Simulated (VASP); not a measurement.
Given:

```
CELL_PARAMETERS angstrom
      0.00000     2.71147     2.71147
      2.71147     0.00000     2.71147
      2.71147     2.71147     0.00000
ATOMIC_POSITIONS crystal
  Yb 0.00000 0.00000 0.00000
```

The numbers are results of PBE GGA, VASP's PBE PAW potentials (set 64) (plane waves; VASP), not measurements. Settings: 480 eV cut-off, 8×8×8 Γ-centred mesh, Gaussian smearing of 0.050 eV, potentials Yb_2.

The 4f electrons are frozen in the core of the lanthanide potential, so Yb is held divalent, and the rise of its valence under pressure, which shrinks the real metal further, is missing. Energy and stress use the plane-wave basis of the starting cell.

Task: The ions, cell shape and volume at an external pressure of 15.0 GPa are relaxed. Predict the relaxed structure.

Result: 
```
CELL_PARAMETERS angstrom
      0.00000     2.30062     2.30062
      2.30062     0.00000     2.30062
      2.30062     2.30062     0.00000
ATOMIC_POSITIONS crystal
  Yb 0.00000 0.00000 0.00000
```
Space group Fm-3m (225), at a tolerance of 0.03 Å.

Task: How do energy and volume change from the first to the last step?

Result: The energy (σ→0) changes by +569.1 meV/atom and the volume by -38.9 %, in 3 ionic steps.

The compound is Yb in the fcc structure. This run relaxes it under an external pressure of 15 GPa, where real Yb is bcc, so the fcc cell is hypothetical there. Symmetry was kept, so distortions that lower it aren't found.
